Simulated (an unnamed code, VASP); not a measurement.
# Al11In7N18 (random alloy of the wurtzite AlN-InN line, x = 0.3889) in two plane-wave programs, part 2 of 2

Aim: how closely do two programs agree when they are given the same cell, functional and k mesh? Of the first pair: The structure shown is the start of the unnamed-code relaxation below; VASP solves that cell, so the two are compared at the walk's first step.

VASP 6.6.1 and the unnamed code.

So far: Set-up; the unnamed code: relaxation, PBE.

### 3. VASP: single point, PBE, start cell, pair 1

Level of this step: PBE; plane waves and PAW (Al, N, In_d) (VASP).

The same cell, functional, mesh and smearing now go to VASP, with its own data sets.

Lines of VASP's logs that name or quote its potential files are left out.

INCAR reads:

```
SYSTEM = Al11In7N18
PREC = Accurate
ENCUT = 520
EDIFF = 1E-06
NELM = 120
ISMEAR = -1
SIGMA = 0.1
LREAL = Auto
ALGO = Normal
GGA = PE
NBANDS = 264
LORBIT = 11
LWAVE = .FALSE.
LCHARG = .FALSE.
ISIF = 2
LASPH = .TRUE.
GGA_COMPAT = .FALSE.
EFERMI = MIDGAP
KPAR = 8
```

POSCAR reads:

```
Al11In7N18
1.0
    9.8962500000      0.0000000000      0.0000000000
   -4.9481300000      8.5704000000      0.0000000000
    0.0000000000      0.0000000000     10.6175000000
Al N In
22 36 14
Direct
    0.0025695169      0.9985648278      0.9990110666
    0.1137490931      0.2204447867      0.2505957146
    0.1118828048      0.2235834967      0.7479255945
    0.0010172496      0.3317348082      0.9997739581
    0.9980235157      0.3338817325      0.5031316223
    0.1113685766      0.8902618314      0.2515846480
    0.9999388502      0.6695953514      0.5009653873
    0.1151676384      0.8924437599      0.7541229103
    0.3346826974      0.0020419117      0.0005933600
    0.4458050950      0.2240035471      0.2495785260
    0.3326913005      0.3334383459      0.9988321168
    0.4459479444      0.5569401662      0.2479397222
    0.4436241270      0.5524946327      0.7499317165
    0.3323788699      0.6648581163      0.0024016953
    0.6662467457      0.9997199664      0.5000329644
    0.7776019993      0.5550266032      0.2525076525
    0.6644551197      0.3340684215      0.5009465505
    0.7792013022      0.5561234015      0.7505344949
    0.6718070510      0.6692569775      0.0012432305
    0.7806434666      0.8913352936      0.2492394632
    0.6619204824      0.6625595071      0.4968872145
    0.7755508928      0.8857579576      0.7520979515
    0.1099460274      0.2242369084      0.0554085237
    0.0011982976      0.0034070755      0.3058723805
    0.1086878571      0.2218216186      0.5580974806
    0.0033742397      0.0021002520      0.8106993172
    0.1089081122      0.5549332587      0.0607487638
    0.9975132158      0.3317698124      0.3097339298
    0.1123908482      0.5551082797      0.5580786437
    0.9989410737      0.3337767199      0.8137132093
    0.1090771684      0.8862246803      0.0590911231
    0.0022073245      0.6673317465      0.3114198258
    0.1110801135      0.8900284701      0.5596138451
    0.9954849449      0.6632945954      0.8087967977
    0.4399993288      0.2215065808      0.0613138686
    0.3331558857      0.0004433865      0.3105156581
    0.4453513783      0.2225100345      0.5618836826
    0.3325408599      0.0009917857      0.8098987521
    0.4453306496      0.5545132083      0.0620579232
    0.3345430303      0.3350602072      0.3079538498
    0.4460736981      0.5575352376      0.5581257358
    0.3313789902      0.3359469803      0.8105203673
    0.4462438875      0.8845444787      0.0620767601
    0.3348659476      0.6662349482      0.3086131387
    0.4437865842      0.8900984785      0.5575888863
    0.3341408622      0.6686852422      0.8111608194
    0.7792973111      0.2227550639      0.0610407346
    0.6715958762      0.0010267899      0.3095643984
    0.7749115557      0.2210165220      0.5578714387
    0.6674623031      0.0022986092      0.8101530492
    0.7825444823      0.5614557080      0.0592794914
    0.6668817625      0.3349201904      0.3091499882
    0.7802623917      0.5552949687      0.5585872381
    0.6678662334      0.3360403248      0.8104544384
    0.7751872423      0.8902851676      0.0605415587
    0.6676801077      0.6653481751      0.3134259477
    0.7746715779      0.8862830206      0.5634283023
    0.6640386774      0.6637846542      0.8113962797
    0.9989020484      0.9991015589      0.5021426890
    0.1092515642      0.5546298889      0.2487120320
    0.1115790394      0.5595071409      0.7501012479
    0.0009612214      0.6681135070      0.0005745232
    0.3338724914      0.0002800336      0.4987426419
    0.4470785801      0.2226500513      0.7492912644
    0.3328312050      0.3334150098      0.4974146456
    0.4481338406      0.8896784281      0.2477419355
    0.3314896244      0.6679501540      0.5014928185
    0.4461180633      0.8890016802      0.7496491641
    0.6678952985      0.0003150378      0.0001506946
    0.7743082683      0.2165359843      0.2519613845
    0.7779268741      0.2215299169      0.7509300683
    0.6688791269      0.3289111360      0.9987756063
```

KPOINTS reads:

```
Automatic mesh
0
Gamma
2 2 2
0 0 0
```

The projector-augmented-wave data sets are Al, N and In_d (PBE family, release 64).

On the command line:

```
mpirun -np 8 vasp_std
```

Numbers of over 12 decimals in the logs are rounded to 6 here.

Output:

```text
[banner, memory and clock lines left out]
running    8 mpi-ranks, on    1 nodes
[...]
|                                                                             |
|           W    W    AA    RRRRR   N    N  II  N    N   GGGG   !!!           |
|           W    W   A  A   R    R  NN   N  II  NN   N  G    G  !!!           |
|           W    W  A    A  R    R  N N  N  II  N N  N  G       !!!           |
|           W WW W  AAAAAA  RRRRR   N  N N  II  N  N N  G  GGG   !            |
|           WW  WW  A    A  R   R   N   NN  II  N   NN  G    G                |
|           W    W  A    A  R    R  N    N  II  N    N   GGGG   !!!           |
|                                                                             |
|     For optimal performance we recommend to set                             |
|       NCORE = 2 up to number-of-cores-per-socket                            |
|     NCORE specifies how many cores store one orbital (NPAR=cpu/NCORE).      |
|     This setting can greatly improve the performance of VASP for DFT.       |
|     The default, NCORE=1 might be grossly inefficient on modern             |
|     multi-core architectures or massively parallel machines. Do your        |
|     Unfortunately you need to use the default for GW and RPA                |
|     calculations (for HF NCORE is supported but not extensively tested      |
|     yet).                                                                   |
|                                                                             |

 LDA part: xc-table for (Slater+PW92), standard interpolation
 POSCAR, INCAR and KPOINTS ok, starting setup
[...]
entering main loop
       N       E                     dE             d eps       ncg     rms          rms(c)
DAV:   1     0.560181044526E+04    0.56018E+04   -0.17418E+05  4224   0.189E+03
DAV:   2     0.887347817940E+03   -0.47145E+04   -0.45146E+04  4304   0.527E+02
DAV:   3    -0.365169255744E+03   -0.12525E+04   -0.11567E+04  4648   0.249E+02
DAV:   4    -0.537875359383E+03   -0.17271E+03   -0.17027E+03  5952   0.930E+01
[...]
DAV:  15    -0.458223814683E+03   -0.10823E-04   -0.97995E-05  5984   0.345E-02    0.774E-02
DAV:  16    -0.458223811915E+03    0.27676E-05   -0.28462E-05  6400   0.189E-02    0.197E-02
DAV:  17    -0.458223812628E+03   -0.71272E-06   -0.94580E-06  5992   0.110E-02
   1 F= -.45822381E+03 E0= -.45822367E+03  d E =-.291084E-03
```

OUTCAR, selected parts (step 3):

```text
 POSITION                                       TOTAL-FORCE (eV/Angst)
 -----------------------------------------------------------------------------------
     -4.91560      8.55810     10.60700        -0.306834      0.413638      0.266861
      0.03490      1.88930      2.66070        -0.568689      0.501758     -0.572215
      0.00090      1.91620      7.94110        -0.308723      0.171870      0.608985
     -1.63140      2.84310     10.61510         0.064623      0.193637     -0.025062
      8.22460      2.86150      5.34200         0.000908     -0.094857     -0.820343
     -3.30300      7.62990      2.67120        -0.080080      0.058920     -0.442021
      6.58240      5.73870      5.31900         0.043958     -0.360659     -0.084079
     -3.27620      7.64860      8.00690        -0.595384     -0.533860     -0.408333
      3.30200      0.01750      0.00630        -0.403642     -0.409904      0.215648
      3.30340      1.91980      2.64990        -0.426056     -0.010783     -0.142435
      1.64250      2.85770     10.60510        -0.355212      0.137252      0.199998
      1.65740      4.77320      2.63250        -0.088473     -0.065355      0.076219
      1.65640      4.73510      7.96240        -0.117074      0.463912      0.157593
     -0.00050      5.69810      0.02550         0.184793     -0.247622     -0.292834
[...]
-----------------------------------------------------------------------------------
    total drift:                               -0.025321      0.020378      0.010082

  FREE ENERGIE OF THE ION-ELECTRON SYSTEM (eV)
  ---------------------------------------------------
  free  energy   TOTEN  =      -458.2238126278 eV

  energy  without entropy=     -458.2235215435  energy(sigma->0) =     -458.22366709
```

The run ends at a pressure of 6.43 GPa, with forces up to 5.2 eV/Å.

### 4. Comparison

Known differences besides the potentials themselves: the cutoff is 420 eV in the unnamed code and 520 eV in VASP (PREC = Accurate, projectors in real space). Total energies have different zeros and are not compared.

Forces on 10 of the 72 atoms, those with the largest forces and the largest differences (eV/Å; atoms numbered as in POSCAR):

```csv
atom,"unnamed code x, y, z","VASP x, y, z"
N27,"3.390, -1.867, -2.927","3.406, -1.878, -2.940"
N28,"3.411, -1.628, 2.588","3.428, -1.638, 2.601"
N29,"-3.810, -2.030, -1.753","-3.822, -2.036, -1.770"
N30,"3.159, -1.304, 1.767","3.177, -1.317, 1.782"
N31,"0.278, 4.548, 1.534","0.278, 4.560, 1.538"
N41,"2.886, 1.284, 2.618","2.906, 1.296, 2.635"
N43,"-3.550, -1.362, -3.468","-3.567, -1.370, -3.475"
N48,"2.711, -3.143, 2.821","2.727, -3.138, 2.829"
N51,"-3.722, 0.108, 2.654","-3.735, 0.126, 2.669"
N55,"4.144, -2.202, 1.380","4.156, -2.210, 1.386"
```

The forces differ by 9.0 meV/Å r.m.s., which is 0.6 % of the r.m.s. force of 1.573 eV/Å (both taken over all components).

### 5. The unnamed code: relaxation, PBE

This run makes the geometry at which the two programs are then compared. The cell compared in this pair holds 902.49 Å³, against 900.52 Å³ for the pair before.

The structure compared here is the end of the unnamed-code relaxation.

This is the run of step 2 again, met here at its other cell.

### 6. VASP: single point, PBE, relaxed cell, pair 2

The same cell, functional, mesh and smearing now go to VASP, with its own data sets.

Changes to INCAR since step 3:

```diff
@@ -2,3 +2,3 @@
 PREC = Accurate
-ENCUT = 520
+ENCUT = 600
 EDIFF = 1E-06
```

POSCAR reads:

```
Al11In7N18
1.0
    9.9188930000     -0.0188770000     -0.0193630000
   -4.9757990000      8.5632070000      0.0143360000
   -0.0207740000      0.0057660000     10.6371190000
Al N In
22 36 14
Direct
    0.0019900000      0.0016300000      0.0013700000
    0.1147800000      0.2187300000      0.2410900000
    0.1105600000      0.2211100000      0.7606400000
    0.0092200000      0.3303600000      0.9997400000
    0.9992800000      0.3310100000      0.4980700000
    0.1063600000      0.8947400000      0.2443000000
    0.9906900000      0.6651800000      0.4999200000
    0.1006800000      0.8882300000      0.7534000000
    0.3221700000      0.9994400000      0.0023500000
    0.4396100000      0.2265300000      0.2423500000
    0.3286400000      0.3349100000      0.0045300000
    0.4529700000      0.5543900000      0.2415000000
    0.4516400000      0.5553900000      0.7607100000
    0.3356600000      0.6599700000      0.9981200000
    0.6728500000      0.9963900000      0.4978000000
    0.7717000000      0.5631700000      0.2585300000
    0.6709200000      0.3412300000      0.4938500000
    0.7757400000      0.5645200000      0.7421900000
    0.6676700000      0.6674100000      0.0019600000
    0.7823500000      0.8809100000      0.2498500000
    0.6679300000      0.6670600000      0.5026800000
    0.7798000000      0.8815100000      0.7510500000
    0.1107100000      0.2199400000      0.0593400000
    0.0016100000      0.0020100000      0.2951200000
    0.1029800000      0.2349100000      0.5795400000
    0.9982600000      0.9991100000      0.8133300000
    0.1213400000      0.5451700000      0.0467600000
    0.0200400000      0.3202600000      0.3223700000
    0.0877200000      0.5455000000      0.5446100000
    0.0076900000      0.3210900000      0.8231900000
    0.1159600000      0.9072100000      0.0652400000
    0.9904700000      0.6811300000      0.3148200000
    0.0996800000      0.8699500000      0.5734400000
    0.9852700000      0.6753000000      0.7994300000
    0.4247500000      0.2140600000      0.0604300000
    0.3216900000      0.0113200000      0.2932300000
    0.4651700000      0.2346400000      0.5541000000
    0.3069200000      0.9889100000      0.8218600000
    0.4500100000      0.5580900000      0.0586700000
    0.3340000000      0.3350800000      0.2877500000
    0.4686300000      0.5632400000      0.5808800000
    0.3227000000      0.3437900000      0.8228800000
    0.4220000000      0.8787000000      0.0423800000
    0.3470000000      0.6528400000      0.3018000000
    0.4654600000      0.9008900000      0.5522400000
    0.3434500000      0.6536900000      0.8196400000
    0.8021100000      0.2355900000      0.0598400000
    0.6800400000      0.9837200000      0.3179600000
    0.7780700000      0.2229000000      0.5322000000
    0.6810600000      0.9903300000      0.8027300000
    0.7670300000      0.5683300000      0.0800100000
    0.6543000000      0.3448500000      0.3113300000
    0.7764700000      0.5577200000      0.5566000000
    0.6812600000      0.3576800000      0.8023100000
    0.7897500000      0.8767200000      0.0677200000
    0.6643000000      0.6667900000      0.3169300000
    0.7605600000      0.8766500000      0.5685700000
    0.6700700000      0.6664600000      0.8165000000
    0.9956400000      0.0010300000      0.5000100000
    0.1084000000      0.5530100000      0.2509200000
    0.1078400000      0.5532000000      0.7508700000
    0.9974900000      0.6693600000      0.0013100000
    0.3301400000      0.9996100000      0.4946700000
    0.4389300000      0.2266500000      0.7538100000
    0.3337500000      0.3394400000      0.4935500000
    0.4458600000      0.8895200000      0.2456700000
    0.3370900000      0.6610100000      0.5021300000
    0.4419700000      0.8873800000      0.7546000000
    0.6724800000      0.9964400000      0.0017100000
    0.7822500000      0.2239300000      0.2619900000
    0.7835400000      0.2243700000      0.7386000000
    0.6670100000      0.3390100000      0.0038100000
```

KPOINTS is that of step 3.

On the command line:

```
mpirun -np 8 vasp_std
```

Output:

```text
[banner, memory and clock lines left out]
running    8 mpi-ranks, on    1 nodes
[...]
[... a notice as in an earlier step ...]

 LDA part: xc-table for (Slater+PW92), standard interpolation
 POSCAR, INCAR and KPOINTS ok, starting setup
[...]
entering main loop
       N       E                     dE             d eps       ncg     rms          rms(c)
DAV:   1     0.598511029546E+04    0.59851E+04   -0.18942E+05  4224   0.208E+03
DAV:   2     0.101166993106E+04   -0.49734E+04   -0.47661E+04  4280   0.579E+02
DAV:   3    -0.349222974012E+03   -0.13609E+04   -0.12515E+04  4592   0.266E+02
DAV:   4    -0.554118898483E+03   -0.20490E+03   -0.20161E+03  6136   0.101E+02
[...]
DAV:  16    -0.472724102109E+03    0.20774E-05   -0.27021E-05  5848   0.207E-02    0.167E-02
DAV:  17    -0.472724103632E+03   -0.15226E-05   -0.12360E-05  5568   0.105E-02    0.883E-03
DAV:  18    -0.472724102988E+03    0.64343E-06   -0.11131E-06  2552   0.489E-03
   1 F= -.47272410E+03 E0= -.47272388E+03  d E =-.448026E-03
```

OUTCAR, selected parts (step 6):

```text
 POSITION                                       TOTAL-FORCE (eV/Angst)
 -----------------------------------------------------------------------------------
      0.01160      0.01393      0.01456        -0.002712     -0.005635     -0.000452
      0.04513      1.87225      2.56542        -0.005172      0.003677      0.000447
     -0.01937      1.89571      8.09205        -0.005310      0.008313     -0.000465
     -1.57312      2.83453     10.63891        -0.000659     -0.002536     -0.009691
      8.25437      2.81852      5.28343        -0.000149      0.002824     -0.004742
     -3.40215      7.66124      2.60942        -0.006627      0.004921     -0.006847
      6.50636      5.68026      5.30806         0.000065     -0.004740      0.005906
     -3.43667      7.60854      8.02479        -0.005089     -0.006736      0.003718
     -1.77749      8.55234      0.03309        -0.002500     -0.004690     -0.002506
      3.22824      1.93292      2.57264        -0.004772      0.002545      0.003945
      1.59321      2.86173      0.04662        -0.002088      0.003467     -0.006398
      1.72941      4.74020      2.56804        -0.009032      0.001055      0.004506
      1.70046      4.75178      8.09098        -0.001433      0.000424     -0.009067
      0.02476      5.65088     10.62008         0.002108     -0.000925     -0.004046
[...]
-----------------------------------------------------------------------------------
    total drift:                                0.011872      0.007621      0.049463

  FREE ENERGIE OF THE ION-ELECTRON SYSTEM (eV)
  ---------------------------------------------------
  free  energy   TOTEN  =      -472.7241029882 eV

  energy  without entropy=     -472.7236549621  energy(sigma->0) =     -472.72387898
```

The run ends at a pressure of -0.13 GPa, with forces up to 0.038 eV/Å.

### 7. Differences

What differs besides the data sets and the points named for the pairs above, as far as they apply: the cutoff is 420 eV in the unnamed code and 600 eV in VASP (PREC = Accurate, projectors in real space). Total energies have different zeros and are not compared.

Both answers:

```csv
quantity,unnamed code,VASP,difference
pressure (GPa),0.03,-0.13,+0.15
gap on the k mesh (eV),1.581,1.573,+0.008
```

The largest component of a force difference here is 28 meV/Å. A gap on the mesh is an upper bound, since the band edges may lie between its points.

### 8. Summary of results

| Property | Result |
| --- | --- |
| r.m.s. force difference (single point, PBE, start cell, pair 1) | 0.57 % of the r.m.s. force |
| difference in gap on the k mesh (single point, PBE, relaxed cell, pair 2) | 0.0076 eV |
| r.m.s. force difference (single point, PBE, relaxed cell, pair 2) | 12 meV/Å |

What this shows: The r.m.s. force difference is 12 meV/Å (single point, PBE, relaxed cell, pair 2), at about the 12 meV/Å picked in this series as the mark of a large difference. Such differences can come from data sets, numerical settings and the points named under the comparisons, not from the functional's error against experiment.

[Lines on the potential files, build, host, timing and source positions are cut from VASP's logs without a mark.]

[Logs are printed without paths, hosts, clocks, repeated set-up lines and the standing remarks that a program may print on its own settings, such as how far it seeks lower states.]

[Hosts, paths, dates, database ids (printed as entryN), source tags and the programs' standing remarks are cut or masked in the printed files.]

[VASP runs that did not converge can be left out without a line of their own.]
